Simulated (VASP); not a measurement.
Method: PBE GGA, VASP's PBE PAW potentials (set 64) (plane waves; VASP 6.6.1).

Input for VASP

**INCAR**
```
! general
SYSTEM     = Ga32As31C
PREC       = Normal
ENCUT      = 400
LREAL      = Auto
LASPH      = .True.
ISYM       = 0
NELECT     = 257.0

! electronic loop
EDIFF      = 1E-6
NELM       = 100
NELMIN     = 4
ALGO       = Fast
LMAXMIX    = 4

! smearing
ISMEAR     = 0
SIGMA      = 0.05

! functional
GGA        = PE

! spin
ISPIN      = 2
MAGMOM     = 64*0.0156
NUPDOWN    = 1

! output
LWAVE      = .True.
LCHARG     = .False.
LORBIT     = 11

! other
LHYPERFINE = .True.
```

**POSCAR**
```
Ga32As31C
1
   11.5222104212     0.0000000000     0.0000000000
    0.0000000000    11.5222104212     0.0000000000
    0.0000000000     0.0000000000    11.5222104212
Ga As C
32 31 1
Direct
  0.5012666060   0.0027180031   0.0025692029
  0.7500090326   0.2498347232   0.0024613580
  0.7499958706   0.0024077172   0.2497634659
  0.9998496898   0.0001813612   0.0001431197
  0.2523664509   0.2513355973   0.0024289351
  0.4997959069   0.5000753148   0.0023443383
  0.7487682600   0.7471881363   0.0024907230
  0.2523612774   0.0024705810   0.2511876469
  0.5201633787   0.2707234835   0.2707335160
  0.7284462094   0.4788123038   0.2707065439
  0.4996994500   0.0022205809   0.5000542314
  0.7284676008   0.2703188140   0.4789462087
  0.7487032117   0.0022578445   0.7475393489
  0.9970712449   0.4987694658   0.0025374336
  0.2501555480   0.7498926305   0.0001256301
  0.9972993768   0.2499653394   0.2499018293
  0.2521668677   0.5001450679   0.2497367840
  0.4998281816   0.7476354108   0.2498411886
  0.9972491816   0.0025838628   0.4987132481
  0.2522590205   0.2498468181   0.5000505818
  0.5201005856   0.4791350235   0.4789972664
  0.7499796468   0.7472951481   0.4999358531
  0.2501475404   0.0002373249   0.7498401560
  0.4998608149   0.2499711740   0.7475071548
  0.7498848441   0.4999039223   0.7472614492
  0.9971176745   0.7472067925   0.2512480147
  0.9971801324   0.4998198645   0.4999286029
  0.2521523045   0.7475467283   0.4987214299
  0.9971816328   0.2512870456   0.7472141961
  0.2521792116   0.4987962671   0.7475440489
  0.5013219101   0.7473569121   0.7473058431
  0.9997986954   0.7497814793   0.7497670944
  0.6232805846   0.1309422666   0.1309338875
  0.8689096999   0.3765959458   0.1309080828
  0.8689686919   0.1308082432   0.3765436462
  0.1252465641   0.1255427096   0.1254780531
  0.3805938026   0.3734596670   0.1306684546
  0.6264650211   0.6191206600   0.1308072799
  0.8745003450   0.8746360258   0.1253864551
  0.3805713617   0.1306028527   0.3733473074
  0.8687827929   0.6188176068   0.3730911857
  0.6264259185   0.1304689719   0.6193520022
  0.8687112883   0.3729097227   0.6187980261
  0.8745248846   0.1254272937   0.8746748816
  0.1245294091   0.6245590011   0.1253535934
  0.3754834997   0.8754038544   0.1254242398
  0.1249252838   0.3749658862   0.3749699763
  0.3804670067   0.6194119731   0.3764622319
  0.6249905323   0.8749755134   0.3749841823
  0.1246061423   0.1254213889   0.6245412184
  0.3805303419   0.3766526531   0.6193368714
  0.6231608836   0.6189784790   0.6189410905
  0.8744744978   0.8751922535   0.6244586595
  0.3754440930   0.1255332055   0.8753295331
  0.6249884286   0.3749691671   0.8750248239
  0.8744115670   0.6244073269   0.8750894278
  0.1247600228   0.8750031261   0.3749690838
  0.1250536258   0.6244003068   0.6244250569
  0.3753138812   0.8745995463   0.6245660363
  0.1247365857   0.3749964963   0.8750230116
  0.3754307940   0.6245646991   0.8746355042
  0.6249451600   0.8749040976   0.8751142773
  0.1250119535   0.8750174374   0.8749704163
  0.6244589770   0.3747928840   0.3748650593
```

**KPOINTS**
```
kpoints
0
G
  1 1 1
0 0 0
```

POTCAR, in this order: Ga As C (PBE.64 set). Program: vasp_gam. Read from the step before: WAVECAR.

The resulting files:

**OSZICAR**
```
       N       E                     dE             d eps       ncg     rms          rms(c)
DAV:   1    -0.256243535050E+03   -0.25624E+03   -0.39689E-05   840   0.188E-02    0.622E-03
RMM:   2    -0.256243528724E+03    0.63261E-05   -0.14716E-05   665   0.587E-03    0.227E-03
RMM:   3    -0.256243527936E+03    0.78774E-06   -0.14667E-05   592   0.389E-03    0.191E-03
RMM:   4    -0.256243527995E+03   -0.58897E-07   -0.15275E-06   481   0.196E-03
   1 F= -.25624353E+03 E0= -.25622301E+03  d E =-.410404E-01  mag=     1.0000
```

File OUTCAR:
```
------------------------ aborting loop because EDIFF is reached ----------------------------------------
  FORCE on cell =-STRESS in cart. coord.  units (eV):
  Direction    XX          YY          ZZ          XY          YZ          ZX
  --------------------------------------------------------------------------------------
  Total       15.0208127     15.0338833     15.0347206     -0.0274214     -0.0702166      0.0082853
  in kB       15.7324590     15.7461488     15.7470258     -0.0287206     -0.0735432      0.0086778
  external PRESSURE =      15.7418779 kB  Pullay stress =       0.0000000 kB
  volume of cell :     1529.70
      direct lattice vectors                 reciprocal lattice vectors
    11.522210421  0.000000000  0.000000000     0.086788903  0.000000000  0.000000000
     0.000000000 11.522210421  0.000000000     0.000000000  0.086788903  0.000000000
     0.000000000  0.000000000 11.522210421     0.000000000  0.000000000  0.086788903
 POSITION                                       TOTAL-FORCE (eV/Angst)
 -----------------------------------------------------------------------------------
      5.77570      0.03132      0.02960         0.001978      0.005120      0.009122
      8.64176      2.87865      0.02836         0.000968      0.000486      0.000859
      8.64161      0.02774      2.87783        -0.002657      0.003173      0.003031
     11.52048      0.00209      0.00165        -0.013216      0.012716      0.012581
      2.90782      2.89594      0.02799         0.004557     -0.001318      0.007259
      5.75875      5.76197      0.02701         0.000596     -0.002610      0.003107
      8.62747      8.60926      0.02870        -0.004090     -0.002437      0.008577
      2.90776      0.02847      2.89424         0.004207      0.007710      0.005046
      5.99343      3.11933      3.11945        -0.002560     -0.005308     -0.005811
      8.39331      5.51698      3.11914         0.004195      0.002194     -0.003009
      5.75764      0.02559      5.76173         0.000027      0.005289     -0.001798
      8.39356      3.11467      5.51852        -0.005145      0.003441     -0.003914
      8.62672      0.02602      8.61331        -0.006393      0.009238     -0.007703
     11.48846      5.74693      0.02924        -0.003238     -0.004456      0.010050
      2.88234      8.64042      0.00145         0.013177     -0.012500      0.012757
     11.49109      2.88015      2.87942         0.012672     -0.007692      0.004455
      2.90552      5.76278      2.87752         0.001997     -0.002266      0.003747
      5.75913      8.61441      2.87872         0.002475     -0.004374      0.004726
     11.49051      0.02977      5.74628        -0.009264      0.010066     -0.002295
      2.90658      2.87879      5.76169         0.007466      0.003031      0.000290
      5.99271      5.52069      5.51911         0.003333     -0.001528     -0.000493
      8.64142      8.61049      5.76037        -0.002819      0.012359      0.004952
      2.88225      0.00273      8.63982         0.012748      0.011887     -0.011739
      5.75950      2.88022      8.61293        -0.000385     -0.003135     -0.003019
      8.64033      5.76000      8.61010         0.001259     -0.005164      0.010624
     11.48900      8.60947      2.89493         0.005003      0.006165     -0.007877
     11.48972      5.75903      5.76028         0.001412      0.003891     -0.003847
      2.90535      8.61339      5.74637         0.014017     -0.008336     -0.007019
     11.48974      2.89538      8.60956         0.001356     -0.010434      0.005073
      2.90566      5.74724      8.61336         0.009385     -0.006266     -0.006297
      5.77634      8.61120      8.61062        -0.004576     -0.008011     -0.004849
     11.51989      8.63914      8.63897        -0.013675     -0.010820     -0.013612
      7.18157      1.50874      1.50865        -0.012951     -0.005458     -0.006641
     10.01176      4.33922      1.50835        -0.003158      0.015389     -0.002636
     10.01244      1.50720      4.33862         0.001053     -0.001330      0.013930
      1.44312      1.44653      1.44578        -0.007608     -0.000541      0.001710
      4.38528      4.30308      1.50559         0.004180     -0.012320      0.005963
      7.21826      7.13364      1.50719         0.010596     -0.004963      0.000320
     10.07618     10.07774      1.44473        -0.003191      0.002656      0.001205
      4.38502      1.50483      4.30179         0.006169      0.009639      0.000159
     10.01030      7.13015      4.29884        -0.000765     -0.002442     -0.003226
      7.21781      1.50329      7.13630         0.002959      0.006381     -0.007964
     10.00947      4.29674      7.12992        -0.000233      0.000785      0.002343
     10.07646      1.44520     10.07819        -0.006728      0.000405      0.001834
      1.43485      7.19630      1.44435         0.003822      0.000230      0.000968
      4.32640     10.08659      1.44516        -0.003787     -0.007295      0.001484
      1.43942      4.32044      4.32048        -0.000212      0.001216     -0.003054
      4.38382      7.13700      4.33768         0.002555     -0.004902      0.006657
      7.20127     10.08165      4.32065         0.000286     -0.001225     -0.001603
      1.43574      1.44513      7.19610         0.002240      0.004956     -0.003683
      4.38455      4.33987      7.13613         0.005607      0.005252     -0.013109
      7.18019      7.13200      7.13157        -0.009068      0.000657      0.000044
     10.07588     10.08415      7.19514        -0.004169     -0.005706     -0.001125
      4.32595      1.44642     10.08573         0.000777      0.003439     -0.007620
      7.20125      4.32047     10.08222        -0.000704      0.001246     -0.004240
     10.07515      7.19455     10.08296        -0.001433      0.001818     -0.002457
      1.43751     10.08197      4.32047        -0.002426     -0.003273     -0.005913
      1.44089      7.19447      7.19476        -0.002318     -0.000013     -0.001683
      4.32445     10.07732      7.19638         0.004833      0.003041     -0.003979
      1.43724      4.32079     10.08220        -0.002233      0.000988     -0.005375
      4.32579      7.19637     10.07773        -0.001433     -0.004295      0.001735
      7.20075     10.08083     10.08325        -0.000409     -0.001709     -0.004507
      1.44041     10.08214     10.08159        -0.003051     -0.002081     -0.000822
      7.19515      4.31844      4.31927        -0.014014     -0.000653      0.018310
 -----------------------------------------------------------------------------------
    total drift:                               -0.023642     -0.017304      0.003292
  FREE ENERGIE OF THE ION-ELECTRON SYSTEM (eV)
  ---------------------------------------------------
  free  energy   TOTEN  =      -256.2435279953 eV

  energy  without entropy=     -256.2024875910  energy(sigma->0) =     -256.22300779

 total charge

# of ion       s       p       d       tot
------------------------------------------
    1        1.084   1.109   0.120   2.314
    2        1.075   1.139   0.124   2.339
    3        1.075   1.139   0.124   2.339
    4        1.079   1.131   0.123   2.333
    5        1.084   1.110   0.120   2.314
    6        1.075   1.140   0.124   2.339
    7        1.084   1.109   0.120   2.313
    8        1.084   1.110   0.120   2.314
    9        1.075   1.082   0.140   2.297
   10        1.075   1.082   0.140   2.297
   11        1.075   1.139   0.124   2.339
   12        1.075   1.081   0.140   2.295
   13        1.084   1.109   0.120   2.314
   14        1.084   1.109   0.120   2.313
   15        1.079   1.131   0.123   2.333
   16        1.075   1.139   0.124   2.339
   17        1.075   1.139   0.124   2.339
   18        1.075   1.139   0.124   2.339
   19        1.084   1.109   0.120   2.313
   20        1.075   1.139   0.124   2.339
...
```
(Selected blocks of OUTCAR.)

At this cut-off the stress carries a Pulay error, which pulls relaxed volumes low. The cell is charged, with a uniform compensating background.  The supercell is sampled at Γ alone, which is coarse: total energies, pressure and levels can be off, energies of defects by several tenths of an eV.

The cell is a supercell with a defect, built from GaAs (zinc blende): C_As, charge -2. This isn't a bound charge state of the defect: carbon on an As site is a shallow acceptor, filled at charge -1, and the further electron goes into band states spread over the whole cell. The total moment of 1 μB is imposed by NUPDOWN.
